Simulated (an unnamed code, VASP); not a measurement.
# Ge4H in two plane-wave programs, part 2 of 2

One calculation is typed for both programs; each brings its own data sets. How far apart do they land? The cell is taken from a series of runs on this material, whose earlier steps may have relaxed, scaled, displaced or heated it; both programs get it as it stands.

VASP 6.6.1 and the unnamed code.

So far: The starting structure; the unnamed code: single point, PBEsol, spin-orbit coupling.

**3. VASP: single point, PBEsol, spin-orbit coupling**

Level of this step: PBEsol, spin-orbit coupling; plane waves and PAW (Ge_d, H) (VASP).

The same cell, functional, mesh and smearing now go to VASP, with its own data sets.

Lines of VASP's logs that name or quote its potential files are left out.

Contents of INCAR:

```
SYSTEM = Ge4H
PREC = Accurate
ENCUT = 410
EDIFF = 1E-06
NELM = 200
ISMEAR = -1
SIGMA = 0.02
LREAL = .FALSE.
ALGO = Normal
GGA = PS
LNONCOLLINEAR = .TRUE.
MAGMOM = 0 0 0 0 0 0 0 0 0 0 0 0 0 0 0 0 0 0 0 0 0 0 0 0 0 0 0 0 0 0
NBANDS = 140
GGA_COMPAT = .FALSE.
LASPH = .TRUE.
LSORBIT = .TRUE.
LORBIT = 11
LWAVE = .FALSE.
LCHARG = .FALSE.
ISIF = 2
LDIPOL = .TRUE.
IDIPOL = 3
DIPOL = 0.5 0.5 0.5
LVHAR = .TRUE.
EFERMI = MIDGAP
NELMDL = -8
KPAR = 2
```

Contents of POSCAR:

```
Ge4H
1.0
    4.0408182696      0.0000000000      0.0000000000
   -2.0204091348      3.4994512736      0.0000000000
    0.0000000000      0.0000000000     50.4000000000
Ge H
8 2
Direct
    0.3333333334      0.6666666667      0.3959602925
    0.0000000000      0.0000000001      0.4111748767
    0.0000000000      0.0000000001      0.4597187344
    0.6666666667      0.3333333334      0.4756680567
    0.6666666667      0.3333333334      0.5243319433
    0.3333333334      0.6666666667      0.5402812656
    0.3333333334      0.6666666667      0.5888251233
    0.0000000000      0.0000000001      0.6040397075
    0.3333333334      0.6666666667      0.3651328831
    0.0000000000      0.0000000001      0.6348671169
```

Contents of KPOINTS:

```
Automatic mesh
0
Gamma
6 6 1
0 0 0
```

PAW data sets: Ge_d and H (PBE family, release 64).

Launch:

```console
> mpirun -np 2 vasp_ncl
```

Numbers of over 12 decimals in the logs are rounded to 6 here.

Log:

```text
[banner, memory and clock lines left out]
running    2 mpi-ranks, on    1 nodes
 distrk:  each k-point on    1 cores,    2 groups
 distr:  one band on    1 cores,    1 groups

 POSCAR found type information on POSCAR GeH
 POSCAR found :  2 types and      10 ions
|                                                                             |
|               ----> ADVICE to this user running VASP <----                  |
|                                                                             |
|     You enforced a specific xc type in the INCAR file but a different       |
|     [... a line on the potential file left out ...]
|     I HOPE YOU KNOW WHAT YOU ARE DOING!                                     |
|                                                                             |

 LDA part: xc-table for (Slater+PW92), standard interpolation
|                                                                             |
|           W    W    AA    RRRRR   N    N  II  N    N   GGGG   !!!           |
|           W    W   A  A   R    R  NN   N  II  NN   N  G    G  !!!           |
|           W    W  A    A  R    R  N N  N  II  N N  N  G       !!!           |
|           W WW W  AAAAAA  RRRRR   N  N N  II  N  N N  G  GGG   !            |
|           WW  WW  A    A  R   R   N   NN  II  N   NN  G    G                |
|           W    W  A    A  R    R  N    N  II  N    N   GGGG   !!!           |
|                                                                             |
|     One of the lattice vectors is very long (>50 A), but AMIN is rather     |
|     large. This can spoil convergence since charge sloshing might occur     |
|     along the long lattice vector. If problems with convergence are         |
|     observed, try to decrease AMIN to a smaller value (e.g. 0.01).          |
|     Note: This warning only applies if the self-consistency cycle is        |
|     used.                                                                   |
|                                                                             |

 POSCAR, INCAR and KPOINTS ok, starting setup
 FFT: planning ... GRIDC
 FFT: planning ... GRID_SOFT
 FFT: planning ... GRID
 WAVECAR not read
 entering main loop
       N       E                     dE             d eps       ncg     rms          rms(c)
DAV:   1     0.111247193809E+04    0.11125E+04   -0.51544E+04  2312   0.217E+03
DAV:   2     0.147147349310E+03   -0.96532E+03   -0.93402E+03  2568   0.524E+02
DAV:   3    -0.313628034056E+02   -0.17851E+03   -0.17503E+03  2744   0.208E+02
DAV:   4    -0.459212794425E+02   -0.14558E+02   -0.14440E+02  2240   0.667E+01
DAV:   5    -0.465239125104E+02   -0.60263E+00   -0.60167E+00  2768   0.140E+01
DAV:   6    -0.465415847719E+02   -0.17672E-01   -0.17667E-01  2576   0.214E+00
DAV:   7    -0.465422369871E+02   -0.65222E-03   -0.65213E-03  2800   0.401E-01
DAV:   8    -0.465422669500E+02   -0.29963E-04   -0.29959E-04  2912   0.747E-02    0.753E+00
DAV:   9    -0.458107807691E+02    0.73149E+00   -0.23032E-01  2240   0.454E+00    0.435E+00
DAV:  10    -0.454734729881E+02    0.33731E+00   -0.86267E-01  2184   0.812E+00    0.733E-01
DAV:  11    -0.454789212147E+02   -0.54482E-02   -0.12940E-01  2272   0.424E+00    0.466E-01
DAV:  12    -0.454770006408E+02    0.19206E-02   -0.18907E-02  2432   0.122E+00    0.274E-01
DAV:  13    -0.454774424418E+02   -0.44180E-03   -0.75784E-03  2152   0.192E+00    0.117E-01
DAV:  14    -0.454776468465E+02   -0.20440E-03   -0.26631E-03  2392   0.108E+00    0.500E-02
[...]
DAV:  24    -0.454783419866E+02   -0.42436E-04   -0.57622E-06  2232   0.605E-02    0.908E-04
DAV:  25    -0.454783596976E+02   -0.17711E-04   -0.15025E-06  1712   0.259E-02    0.677E-04
DAV:  26    -0.454783735961E+02   -0.13899E-04   -0.12354E-06  1588   0.693E-03    0.417E-04
DAV:  27    -0.454783830358E+02   -0.94396E-05   -0.45243E-07  1428   0.534E-03    0.253E-04
DAV:  28    -0.454783862657E+02   -0.32300E-05   -0.11017E-07  1420   0.576E-03    0.181E-04
DAV:  29    -0.454783876757E+02   -0.14100E-05   -0.71590E-08  1356   0.277E-03    0.152E-04
DAV:  30    -0.454783901364E+02   -0.24607E-05   -0.79977E-08  1368   0.328E-03    0.909E-05
DAV:  31    -0.454783908967E+02   -0.76027E-06   -0.29899E-08  1356   0.205E-03
   1 F= -.45478391E+02 E0= -.45478227E+02  d E =-.327614E-03  mag=     0.0000     0.0000     0.0000
```

OUTCAR, selected parts (step 3):

```text
ion  position               nearest neighbor table
   1  0.333  0.667  0.396-   9 1.55   2 2.46   2 2.46   2 2.46
   2  0.000  0.000  0.411-   3 2.45   1 2.46   1 2.46   1 2.46
   3  0.000  0.000  0.460-   2 2.45   4 2.47   4 2.47   4 2.47
   4  0.667  0.333  0.476-   5 2.45   3 2.47   3 2.47   3 2.47
   5  0.667  0.333  0.524-   4 2.45   6 2.47   6 2.47   6 2.47
   6  0.333  0.667  0.540-   7 2.45   5 2.47   5 2.47   5 2.47
   7  0.333  0.667  0.589-   6 2.45   8 2.46   8 2.46   8 2.46
   8  0.000  0.000  0.604-  10 1.55   7 2.46   7 2.46   7 2.46
   9  0.333  0.667  0.365-   1 1.55
  10  0.000  0.000  0.635-   8 1.55

  LATTYP: Found a hexagonal cell.
 ALAT       =     4.0408182696
 C/A-ratio  =    12.4727212751

 Subroutine GETGRP returns: Found 12 space group operations
 (whereof  6 operations were pure point group operations)

The static configuration has the point symmetry C_3v.
 The point group associated with its full space group is D_3d.

 Found      7 irreducible k-points:

   k-points           NKPTS =      7   k-points in BZ     NKDIM =      7   number of bands    NBANDS=    140

   dimension x,y,z NGX =    28 NGY =   28 NGZ =  336
   dimension x,y,z NGXF=    56 NGYF=   56 NGZF=  672

   ENCUT  =  410.0 eV  30.13 Ry    5.49 a.u.   6.67  6.67 83.21*2*pi/ulx,y,z

   NELECT =     114.0000    total number of electrons

 k-points in reciprocal lattice and weights: Automatic mesh
   0.00000000  0.00000000  0.00000000       0.028
   0.16666667  0.00000000  0.00000000       0.167
   0.33333333 -0.00000000  0.00000000       0.167
   0.50000000  0.00000000  0.00000000       0.083
   0.16666667  0.16666667  0.00000000       0.167
   0.33333333  0.16666667  0.00000000       0.333
   0.33333333  0.33333333  0.00000000       0.056

 dipolmoment           0.000000      0.000000     -0.000001 electrons x Angstroem

 average (electrostatic) potential at core
       1 -80.8112       2 -80.8372       3 -80.8446       4 -80.8482       5 -80.8482
       6 -80.8446       7 -80.8371       8 -80.8112       9 -38.3579      10 -38.3581

 E-fermi :  -1.8976

 k-point     1 :       0.0000    0.0000    0.0000
  band No.  band energies     occupation
    ...
    110      -2.3976      1.00000
    111      -2.1438      1.00000
    112      -2.1438      1.00000
    113      -1.9647      0.96630
    114      -1.9647      0.96630
    115      -1.8305      0.03370
    116      -1.8305      0.03370
    117      -1.6314      0.00000
    118      -1.6314      0.00000
    119      -1.4225      0.00000
    ...

 k-point     2 :       0.1667    0.0000    0.0000
  band No.  band energies     occupation
    ...
    110      -2.9808      1.00000
    111      -2.9107      1.00000
    112      -2.9107      1.00000
    113      -2.4751      1.00000
    114      -2.4751      1.00000
    115      -0.5061      0.00000
    116      -0.5061      0.00000
    117      -0.3563      0.00000
    118      -0.3563      0.00000
    119      -0.2453      0.00000
    ...

 k-point     3 :       0.3333   -0.0000    0.0000
  band No.  band energies     occupation
    ...
    110      -3.6635      1.00000
    111      -3.5375      1.00000
    112      -3.5375      1.00000
    113      -3.1471      1.00000
    114      -3.1471      1.00000
    115      -1.0269      0.00000
    116      -1.0269      0.00000
    117      -0.9010      0.00000
    118      -0.9010      0.00000
    119      -0.6361      0.00000
    ...

  Total       -2.0516843     -2.0516843     -0.6050905      0.0000000      0.0000000     -0.0000000
  in kB       -4.6123399     -4.6123399     -1.3602887      0.0000000      0.0000000     -0.0000000
  external PRESSURE =      -3.5283229 kB  Pullay stress =       0.0000000 kB

  energy-cutoff  :      410.00
  volume of cell :      712.69
      direct lattice vectors                 reciprocal lattice vectors
     4.040818270  0.000000000  0.000000000     0.247474628  0.142879543  0.000000000
    -2.020409135  3.499451274  0.000000000     0.000000000  0.285759087  0.000000000
     0.000000000  0.000000000 50.400000000     0.000000000  0.000000000  0.019841270

 POSITION                                       TOTAL-FORCE (eV/Angst)
 -----------------------------------------------------------------------------------
      0.00000      2.33297     19.95640        -0.000000     -0.000000     -0.012272
     -0.00000      0.00000     20.72321         0.000000     -0.000000      0.002304
     -0.00000      0.00000     23.16982         0.000000     -0.000000      0.000941
      2.02041      1.16648     23.97367         0.000000     -0.000000      0.001722
      2.02041      1.16648     26.42633        -0.000000      0.000000     -0.001722
      0.00000      2.33297     27.23018        -0.000000      0.000000     -0.000941
      0.00000      2.33297     29.67679        -0.000000      0.000000     -0.002304
     -0.00000      0.00000     30.44360         0.000000      0.000000      0.012272
      0.00000      2.33297     18.40270        -0.000000     -0.000000      0.010308
     -0.00000      0.00000     31.99730        -0.000000      0.000000     -0.010308
 -----------------------------------------------------------------------------------
    total drift:                               -0.000001      0.000000     -0.000202

  FREE ENERGIE OF THE ION-ELECTRON SYSTEM (eV)
  ---------------------------------------------------
  free  energy   TOTEN  =       -45.4783908967 eV

  energy  without entropy=      -45.4780632827  energy(sigma->0) =      -45.47822709

 vacuum level on the upper side and lower side of the slab         2.350         2.350

 Spin-Orbit-Coupling matrix elements
 Ion:    1  E_soc:     -0.0178899
 Ion:    2  E_soc:     -0.0181272
 Ion:    3  E_soc:     -0.0181152
 Ion:    4  E_soc:     -0.0181482
 Ion:    5  E_soc:     -0.0181482
 Ion:    6  E_soc:     -0.0181152
 Ion:    7  E_soc:     -0.0181272
 Ion:    8  E_soc:     -0.0178899
 Ion:    9  E_soc:      0.0000001
 Ion:   10  E_soc:      0.0000001

 total charge
# of ion       s       p       d       tot
------------------------------------------
    1        1.105   1.320  10.034  12.460
    2        1.116   1.270  10.021  12.408
    3        1.122   1.253  10.021  12.396
    4        1.124   1.248  10.021  12.393
    5        1.124   1.248  10.021  12.393
    6        1.122   1.253  10.021  12.396
    7        1.116   1.270  10.021  12.408
    8        1.105   1.320  10.034  12.460
    9        0.525   0.012   0.000   0.537
   10        0.525   0.012   0.000   0.537
--------------------------------------------------
tot          9.986  10.207  80.196 100.389

 magnetization (x)
# of ion       s       p       d       tot
------------------------------------------
    1       -0.000   0.000   0.000   0.000
    2       -0.000   0.000   0.000   0.000
    3        0.000  -0.000   0.000  -0.000
    4        0.000   0.000   0.000   0.000
    5        0.000   0.000   0.000   0.000
    6        0.000  -0.000   0.000  -0.000
    7       -0.000   0.000   0.000   0.000
    8       -0.000   0.000   0.000  -0.000
    9       -0.000   0.000   0.000  -0.000
   10       -0.000   0.000   0.000  -0.000
--------------------------------------------------
tot         -0.000   0.000   0.000   0.000

 magnetization (y)
# of ion       s       p       d       tot
------------------------------------------
    1        0.000   0.000   0.000   0.000
    2        0.000   0.000   0.000   0.000
    3        0.000  -0.000   0.000  -0.000
    4        0.000   0.000   0.000   0.000
    5        0.000   0.000   0.000   0.000
    6        0.000  -0.000   0.000  -0.000
    7        0.000   0.000   0.000   0.000
    8        0.000  -0.000   0.000  -0.000
    9        0.000   0.000   0.000   0.000
   10        0.000   0.000   0.000   0.000
--------------------------------------------------
tot          0.000  -0.000   0.000  -0.000

 magnetization (z)
# of ion       s       p       d       tot
------------------------------------------
    1       -0.000   0.000  -0.000  -0.000
    2       -0.000   0.000  -0.000  -0.000
    3        0.000   0.000   0.000   0.000
    4       -0.000   0.000   0.000   0.000
    5        0.000   0.000   0.000   0.000
    6       -0.000   0.000   0.000  -0.000
    7       -0.000   0.000   0.000  -0.000
    8       -0.000  -0.000  -0.000  -0.000
    9        0.000   0.000   0.000   0.000
   10        0.000   0.000   0.000   0.000
--------------------------------------------------
tot         -0.000   0.000   0.000   0.000

[... 3 further parts left out ...]
```

**4. Comparison**

Known differences besides the potentials themselves: spin-orbit coupling enters by fully relativistic files in the unnamed code and inside the spheres in VASP; the unnamed code cuts the interaction across the vacuum, VASP repeats the sheet with a dipole correction (LDIPOL); the cutoff is 420 eV in the unnamed code and 410 eV in VASP; the unnamed code makes its cores anew for this functional, VASP keeps those of its PBE data sets. Total energies have different zeros and are not compared.

Compared:

| quantity | unnamed code | VASP | difference |
| --- | --- | --- | --- |
| gap on the k mesh (eV) | 0.129 | 0.134 | -0.005 |

The largest component of a force difference here is 15 meV/Å. A gap on the mesh is an upper bound, since the band edges may lie between its points. Where the cell holds vacuum, a pressure given here is an average over it and none of the material.

**5. Outcome**

| Quantity | Value |
| --- | --- |
| difference in gap on the k mesh (single point, PBEsol, spin-orbit coupling) | -0.0053 eV |

The difference in gap on the k mesh is -0.0053 eV (single point, PBEsol, spin-orbit coupling), within the 0.08 eV picked in this series as the mark of a large difference. Such differences can come from data sets, numerical settings and the points named under the comparisons, not from the functional's error against experiment.

[Lines on the potential files, build, host, timing and source positions are cut from VASP's logs without a mark.]

[Logs are printed without paths, hosts, clocks, repeated set-up lines and the standing remarks that a program may print on its own settings, such as how far it seeks lower states.]

[Hosts, paths, dates, database ids (printed as entryN), source tags and the programs' standing remarks are cut or masked in the printed files.]

[VASP runs that did not converge can be left out without a line of their own.]
